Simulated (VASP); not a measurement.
# Sound and unsound inputs on LaSi3Ru, part 2 of 4

Aim: change the input of a sound run on LaSi3Ru piece by piece and see what each change does. All runs use r2SCAN. The start is a computed cell from the Materials Project.

VASP 6.6.1; r2SCAN; plane waves and PAW (La, Si, Ru_pv).

Still holding for the runs below: This run has no spin polarisation. Its electron count is odd, so without a moment it is a metal by construction. The k-mesh is coarse for a metal.

So far. Step 2 (Reference run): The pressure is -0.11 GPa and the largest force 0.066 eV/Å, so the cell is not at a minimum at these settings. Step 3 (Total energy, forces and stress (r2SCAN), changed input): Against the reference run the energy at zero smearing moves by -0.69 meV an atom and the pressure by -0.10 GPa.

### 4. A single point (r2SCAN), changed input

This run is made with a changed input; what comes of it follows.

File INCAR:

```
SYSTEM = LaSi3Ru
PREC = Accurate
ENCUT = 400
EDIFF = 1E-06
NELM = 94
ISMEAR = 1
SIGMA = 2
LREAL = .FALSE.
ALGO = Normal
METAGGA = R2SCAN
LASPH = .TRUE.
NBANDS = 24
LORBIT = 11
LWAVE = .FALSE.
LCHARG = .FALSE.
KPAR = 4
ISIF = 2
```

File POSCAR:

```
LaSi3Ru
1.0
   -2.1327286600      2.1327286600      4.9822326100
    2.1327286600     -2.1327286600      4.9822326100
    2.1327286600      2.1327286600     -4.9822326100
La Si Ru
1 3 1
Direct
    0.9992937100      0.9992937100      0.0000000000
    0.4177275300      0.4177275300      0.0000000000
    0.2606647200      0.7606647200      0.5000000000
    0.7606647200      0.2606647200      0.5000000000
    0.6556503100      0.6556503100      0.0000000000
```

File KPOINTS:

```
Automatic mesh
0
Gamma
6 6 6
0 0 0
```

The projector-augmented-wave data sets are La, Si and Ru_pv (PBE family, release 64).

Launch:

```sh
> mpirun -np 4 vasp_std
```

What it wrote:

```text
[... set-up lines as in an earlier step ...]
 entering main loop
       N       E                     dE             d eps       ncg     rms          rms(c)
DAV:   1     0.192285049214E+03    0.19229E+03   -0.14841E+04  1816   0.162E+03
DAV:   2    -0.576016299105E+02   -0.24989E+03   -0.23951E+03  1680   0.333E+02
DAV:   3    -0.924906770809E+02   -0.34889E+02   -0.32771E+02  2304   0.118E+02
DAV:   4    -0.946801316003E+02   -0.21895E+01   -0.21660E+01  2408   0.333E+01
DAV:   5    -0.947870415495E+02   -0.10691E+00   -0.10639E+00  2104   0.588E+00    0.181E+01
DAV:   6    -0.851541438681E+02    0.96329E+01   -0.12095E+01  1760   0.262E+01    0.595E+00
DAV:   7    -0.847364083823E+02    0.41774E+00   -0.42821E+00  2464   0.176E+01    0.513E+00
DAV:   8    -0.847163211273E+02    0.20087E-01   -0.45320E-01  2152   0.525E+00    0.191E+00
DAV:   9    -0.847263944566E+02   -0.10073E-01   -0.17784E-01  2480   0.312E+00    0.900E-01
DAV:  10    -0.847252243256E+02    0.11701E-02   -0.37561E-02  2464   0.138E+00    0.325E-01
DAV:  11    -0.847257856241E+02   -0.56130E-03   -0.53512E-03  2560   0.573E-01    0.133E-01
DAV:  12    -0.847292135763E+02   -0.34280E-02   -0.15747E-02  2048   0.877E-01    0.219E-01
DAV:  13    -0.847255642377E+02    0.36493E-02   -0.14874E-02  2080   0.842E-01    0.199E-01
DAV:  14    -0.847259563707E+02   -0.39213E-03   -0.11626E-03  2576   0.358E-01    0.737E-02
DAV:  15    -0.847271171616E+02   -0.11608E-02   -0.62534E-03  2216   0.675E-01    0.206E-01
DAV:  16    -0.847270133637E+02    0.10380E-03   -0.24364E-04  2472   0.269E-01    0.144E-01
DAV:  17    -0.847256789751E+02    0.13344E-02   -0.20699E-03  2216   0.470E-01    0.165E-02
DAV:  18    -0.847256923169E+02   -0.13342E-04    0.69857E-05  2200   0.155E-01    0.239E-02
DAV:  19    -0.847257653448E+02   -0.73028E-04   -0.21722E-05  2088   0.133E-01    0.431E-02
DAV:  20    -0.847258416946E+02   -0.76350E-04    0.41741E-05  2392   0.682E-02    0.472E-02
DAV:  21    -0.847258530988E+02   -0.11404E-04    0.12331E-04  2400   0.723E-02    0.223E-02
DAV:  22    -0.847256905222E+02    0.16258E-03    0.12097E-04  2224   0.670E-02    0.105E-02
DAV:  23    -0.847256680529E+02    0.22469E-04    0.17908E-04  2240   0.215E-02    0.150E-02
DAV:  24    -0.847256533463E+02    0.14707E-04    0.13286E-04  2168   0.140E-02    0.200E-02
DAV:  25    -0.847256415653E+02    0.11781E-04    0.12260E-04  1424   0.450E-03    0.193E-02
DAV:  26    -0.847256293896E+02    0.12176E-04    0.12236E-04  1376   0.296E-03    0.191E-02
DAV:  27    -0.847256196224E+02    0.97672E-05    0.99717E-05  1408   0.311E-03    0.190E-02
DAV:  28    -0.847256143725E+02    0.52499E-05    0.56435E-05  1776   0.801E-03    0.163E-02
DAV:  29    -0.847256093696E+02    0.50029E-05    0.46866E-05  1440   0.705E-03    0.179E-02
DAV:  30    -0.847256056998E+02    0.36698E-05    0.36168E-05  1320   0.566E-03    0.190E-02
DAV:  31    -0.847256031508E+02    0.25490E-05    0.25463E-05  1312   0.437E-03    0.191E-02
DAV:  32    -0.847256009312E+02    0.22197E-05    0.22513E-05  1224   0.300E-03    0.187E-02
DAV:  33    -0.847255986141E+02    0.23171E-05    0.21954E-05  1256   0.240E-03    0.181E-02
DAV:  34    -0.847255967434E+02    0.18706E-05    0.18628E-05  1280   0.219E-03    0.175E-02
DAV:  35    -0.847255950440E+02    0.16994E-05    0.17019E-05  1232   0.168E-03    0.175E-02
DAV:  36    -0.847255934057E+02    0.16383E-05    0.16234E-05  1200   0.912E-04    0.177E-02
DAV:  37    -0.847255917494E+02    0.16563E-05    0.15604E-05  1264   0.229E-03    0.170E-02
DAV:  38    -0.847255904184E+02    0.13310E-05    0.12611E-05  1384   0.443E-03    0.157E-02
DAV:  39    -0.847255894421E+02    0.97629E-06    0.10781E-05  1376   0.658E-03    0.142E-02
DAV:  40    -0.847255885034E+02    0.93871E-06    0.10022E-05  1320   0.861E-03    0.126E-02
DAV:  41    -0.847255876612E+02    0.84217E-06    0.89604E-06  1312   0.910E-03
 -----------------------------------------------------------------------------
|                                                                             |
|               ----> ADVICE to this user running VASP <----                  |
|                                                                             |
|     Your highest band is occupied at some k-points! Unless you are          |
|     performing a calculation for an insulator or semiconductor, without     |
|     unoccupied bands, you have included TOO FEW BANDS!! Please increase     |
|     the parameter NBANDS in file INCAR to ensure that the highest band      |
|     is unoccupied at all k-points. It is always recommended to include      |
|     a few unoccupied bands to accelerate the convergence of                 |
|     molecular-dynamics runs (even for insulators or semiconductors),        |
|     since the presence of unoccupied bands improves wavefunction            |
|     prediction and helps to suppress 'band-crossings'.                      |
|                                                                             |
 -----------------------------------------------------------------------------

   1 F= -.84725588E+02 E0= -.85001908E+02  d E =0.828960E+00
```

The job ended after 2.2 min (4 MPI ranks of AMD EPYC 9R45, shared host; peak memory 1.1 GiB; 9 min of CPU time).

Parts of OUTCAR (step 4):

```text
The static configuration has the point symmetry C_4v.

 Found     30 irreducible k-points:

   NELECT =      37.0000    total number of electrons

 E-fermi :   9.6262

 k-point     1 :       0.0000    0.0000    0.0000
  band No.  band energies     occupation
    ...
     16       7.7208      2.03899
     17       8.6880      1.70530
     18       8.6880      1.70530
     19      10.0025      0.68771
     20      10.0025      0.68771
     21      11.3836     -0.01507
     22      11.7914     -0.06342
     23      11.8487     -0.06631
     24      11.8572     -0.06667

 k-point     2 :       0.1667   -0.0000    0.0000
  band No.  band energies     occupation
    ...
     16       7.6377      2.04903
     17       8.6622      1.72008
     18       8.7106      1.69207
     19       9.4422      1.15494
     20       9.6128      1.01134
     21      11.3604     -0.01055
     22      11.8113     -0.06451
     23      11.8328     -0.06559
     24      11.8977     -0.06817

  Total       -0.7751521     -0.7751521     -0.6871557      0.0000000      0.0000000      0.0000000
  in kB      -13.7006852    -13.7006852    -12.1453635      0.0000000      0.0000000      0.0000000
  external PRESSURE =     -13.1822446 kB  Pullay stress =       0.0000000 kB

 POSITION                                       TOTAL-FORCE (eV/Angst)
 -----------------------------------------------------------------------------------
      0.00000      0.00000      9.95743         0.000000      0.000000     -0.095520
      0.00000      0.00000      4.16243        -0.000000     -0.000000     -0.015876
      2.13273      0.00000      2.59738         0.000000     -0.000000      0.073413
      0.00000      2.13273      2.59738        -0.000000      0.000000      0.073413
      0.00000      0.00000      6.53320        -0.000000     -0.000000     -0.035429
 -----------------------------------------------------------------------------------
    total drift:                               -0.000008     -0.000008     -0.007250

  FREE ENERGIE OF THE ION-ELECTRON SYSTEM (eV)
  ---------------------------------------------------
  free  energy   TOTEN  =       -84.7255876612 eV

  energy  without entropy=      -85.5545473943  energy(sigma->0) =      -85.00190757

 total charge
# of ion       s       p       d       f       tot
--------------------------------------------------
    1        1.990   5.689   0.779   0.051   8.510
    2        0.778   0.882   0.000   0.000   1.660
    3        0.772   0.844   0.000   0.000   1.616
    4        0.772   0.844   0.000   0.000   1.616
    5        0.382   6.310   6.243   0.000  12.935
--------------------------------------------------
tot          4.694  14.569   7.023   0.051  26.337

[... 8 parts as in an earlier step ...]

[... 5 further parts left out ...]
```

The run converged, but on settings that are not sound, so its numbers are not to be trusted.

Against the sound run on this cell (reference run) the energy at zero smearing moves by +29.8 meV an atom and the pressure by -1.20 GPa.

The fault in the input: smearing far too wide (ISMEAR = 1 and SIGMA = 2.0). Lower SIGMA until the entropy term is about 1 meV an atom.

### 5. Self-consistent run (r2SCAN), changed input

A single point gives energy, forces and stress at these settings. Some settings are moved from the usual, to see what they do.

File INCAR:

```
SYSTEM = LaSi3Ru
PREC = Accurate
ENCUT = 250
EDIFF = 1E-06
NELM = 100
ISMEAR = -1
SIGMA = 0.05
LREAL = .FALSE.
ALGO = Normal
METAGGA = R2SCAN
LASPH = .TRUE.
NBANDS = 19
LORBIT = 11
LWAVE = .FALSE.
LCHARG = .FALSE.
KPAR = 4
ISIF = 2
```

POSCAR is that of step 4.

KPOINTS is that of step 4.

Launch:

```sh
> mpirun -np 4 vasp_std
```

What it wrote:

```text
[... set-up lines as in an earlier step ...]
 entering main loop
       N       E                     dE             d eps       ncg     rms          rms(c)
DAV:   1     0.152594322878E+03    0.15259E+03   -0.11868E+04  1580   0.134E+03
DAV:   2    -0.472816232244E+02   -0.19988E+03   -0.19939E+03  1652   0.353E+02
DAV:   3    -0.881475911730E+02   -0.40866E+02   -0.40617E+02  1920   0.133E+02
DAV:   4    -0.944494961952E+02   -0.63019E+01   -0.60047E+01  1976   0.498E+01
DAV:   5    -0.949915584099E+02   -0.54206E+00   -0.51949E+00  1834   0.116E+01    0.178E+01
DAV:   6    -0.854455644439E+02    0.95460E+01   -0.16983E+01  1474   0.341E+01    0.615E+00
DAV:   7    -0.850484574981E+02    0.39711E+00   -0.56245E+00  1802   0.211E+01    0.503E+00
DAV:   8    -0.850824682625E+02   -0.34011E-01   -0.50450E-01  1533   0.553E+00    0.171E+00
DAV:   9    -0.850804370308E+02    0.20312E-02   -0.27900E-01  1696   0.412E+00    0.773E-01
DAV:  10    -0.850797324698E+02    0.70456E-03   -0.71750E-02  1823   0.192E+00    0.145E-01
DAV:  11    -0.850805877534E+02   -0.85528E-03   -0.11671E-02  1582   0.683E-01    0.814E-02
DAV:  12    -0.850812066380E+02   -0.61888E-03   -0.56980E-03  2082   0.200E-01    0.527E-02
DAV:  13    -0.850817514196E+02   -0.54478E-03   -0.53244E-03  1872   0.159E-01    0.116E-02
DAV:  14    -0.850820864575E+02   -0.33504E-03   -0.32647E-03  1507   0.555E-02    0.657E-03
DAV:  15    -0.850824054223E+02   -0.31896E-03   -0.31169E-03  1170   0.326E-02    0.456E-03
DAV:  16    -0.850827086055E+02   -0.30318E-03   -0.29655E-03   741   0.310E-02    0.478E-03
DAV:  17    -0.850829405335E+02   -0.23193E-03   -0.22810E-03   717   0.208E-02    0.718E-03
DAV:  18    -0.850831154159E+02   -0.17488E-03   -0.17332E-03   729   0.275E-02    0.570E-03
DAV:  19    -0.850832382553E+02   -0.12284E-03   -0.12212E-03  1000   0.253E-02    0.456E-03
DAV:  20    -0.850833221304E+02   -0.83875E-04   -0.83625E-04   687   0.283E-02    0.391E-03
DAV:  21    -0.850833888625E+02   -0.66732E-04   -0.66597E-04   651   0.152E-02    0.420E-03
DAV:  22    -0.850834449499E+02   -0.56087E-04   -0.56101E-04   642   0.217E-02    0.356E-03
DAV:  23    -0.850834896073E+02   -0.44657E-04   -0.44760E-04   681   0.144E-02    0.297E-03
DAV:  24    -0.850835236688E+02   -0.34061E-04   -0.34057E-04   630   0.210E-02    0.210E-03
DAV:  25    -0.850835531364E+02   -0.29468E-04   -0.29653E-04   737   0.186E-02    0.107E-03
DAV:  26    -0.850835752539E+02   -0.22118E-04   -0.22062E-04   624   0.206E-02    0.840E-04
DAV:  27    -0.850835920686E+02   -0.16815E-04   -0.16842E-04   615   0.101E-02    0.115E-03
DAV:  28    -0.850836083469E+02   -0.16278E-04   -0.16197E-04   615   0.124E-02    0.850E-04
DAV:  29    -0.850836190887E+02   -0.10742E-04   -0.10666E-04   615   0.881E-03    0.748E-04
DAV:  30    -0.850836305350E+02   -0.11446E-04   -0.11339E-04   612   0.854E-03    0.612E-04
DAV:  31    -0.850836363126E+02   -0.57776E-05   -0.57695E-05   606   0.643E-03    0.669E-04
DAV:  32    -0.850836383373E+02   -0.20247E-05   -0.20264E-05   606   0.531E-03    0.619E-04
DAV:  33    -0.850836399243E+02   -0.15870E-05   -0.15744E-05   606   0.396E-03    0.683E-04
DAV:  34    -0.850836411154E+02   -0.11911E-05   -0.11735E-05   597   0.373E-03    0.692E-04
DAV:  35    -0.850836420723E+02   -0.95688E-06   -0.97370E-06   597   0.321E-03
 -----------------------------------------------------------------------------
|                                                                             |
|           W    W    AA    RRRRR   N    N  II  N    N   GGGG   !!!           |
|           W    W   A  A   R    R  NN   N  II  NN   N  G    G  !!!           |
|           W    W  A    A  R    R  N N  N  II  N N  N  G       !!!           |
|           W WW W  AAAAAA  RRRRR   N  N N  II  N  N N  G  GGG   !            |
|           WW  WW  A    A  R   R   N   NN  II  N   NN  G    G                |
|           W    W  A    A  R    R  N    N  II  N    N   GGGG   !!!           |
|                                                                             |
|     Your highest band is occupied at some k-points! Unless you are          |
|     performing a calculation for an insulator or semiconductor, without     |
|     unoccupied bands, you have included TOO FEW BANDS!! Please increase     |
|     the parameter NBANDS in file INCAR to ensure that the highest band      |
|     is unoccupied at all k-points. It is always recommended to include      |
|     a few unoccupied bands to accelerate the convergence of                 |
|     molecular-dynamics runs (even for insulators or semiconductors),        |
|     since the presence of unoccupied bands improves wavefunction            |
|     prediction and helps to suppress 'band-crossings'.                      |
|                                                                             |
 -----------------------------------------------------------------------------

   1 F= -.85083642E+02 E0= -.85078291E+02  d E =-.107024E-01
```

Run time: 45 s. Hardware: 4 MPI ranks; peak memory 0.66 GiB.

OUTCAR, selected parts (step 5):

```text
   k-points           NKPTS =     30   k-points in BZ     NKDIM =     30   number of bands    NBANDS=     19

   ENCUT  =  250.0 eV  18.37 Ry    4.29 a.u.   7.51  7.51  7.51*2*pi/ulx,y,z

   NELECT =      37.0000    total number of electrons

 E-fermi :   9.4904

 k-point     1 :       0.0000    0.0000    0.0000
  band No.  band energies     occupation
    ...
     14       6.6036      2.00000
     15       7.4207      2.00000
     16       7.7204      2.00000
     17       8.6863      2.00000
     18       8.6863      2.00000
     19      10.0674      0.00002

  Total       -0.8645738     -0.8645738     -0.5369833      0.0000000      0.0000000      0.0000000
  in kB      -15.2812001    -15.2812001     -9.4910923      0.0000000      0.0000000      0.0000000
  external PRESSURE =     -13.3511642 kB  Pullay stress =       0.0000000 kB

 POSITION                                       TOTAL-FORCE (eV/Angst)
 -----------------------------------------------------------------------------------
      0.00000      0.00000      9.95743         0.000000      0.000000     -0.094065
      0.00000      0.00000      4.16243         0.000000      0.000000      0.070038
      2.13273      0.00000      2.59738        -0.000000     -0.000000      0.013696
      0.00000      2.13273      2.59738        -0.000000     -0.000000      0.013696
      0.00000      0.00000      6.53320        -0.000000     -0.000000     -0.003365
 -----------------------------------------------------------------------------------
    total drift:                                0.000015      0.000015      0.000518

  FREE ENERGIE OF THE ION-ELECTRON SYSTEM (eV)
  ---------------------------------------------------
  free  energy   TOTEN  =       -85.0836420723 eV

  energy  without entropy=      -85.0729396230  energy(sigma->0) =      -85.07829085

[... 4 parts as in an earlier step ...]

[... 11 further parts left out ...]
```

The run converged; its settings lie outside those of the reference runs, so its numbers are set aside.

Against the sound run on this cell (reference run) the energy at zero smearing moves by +14.5 meV an atom and the pressure by -1.22 GPa.

Settings moved from the usual: ENCUT = 250 and NBANDS = 19.

NBANDS is too small here: the log warns that the highest band is occupied, so needed states are cut off. The cutoff falls from 400 to 250 eV, which shrinks the basis; the stress suffers most (Pulay stress), and PAW energies need not rise evenly as the basis shrinks.

(Part 2 of 4 ends here.)

[Lines on the potential files, build, host, timing and source positions are cut from VASP's logs without a mark.]

[Logs are printed without paths, hosts, clocks, repeated set-up lines and the standing remarks that a program may print on its own settings, such as how far it seeks lower states.]

[Hosts, paths, dates, database ids (printed as entryN), source tags and the programs' standing remarks are cut or masked in the printed files.]

[A measured line is paired with the nearest computed mode of its activity, which favours agreement.]

[In band tables of VASP the shares of atoms and orbitals are scaled to a sum of 1 inside the atoms' spheres.]
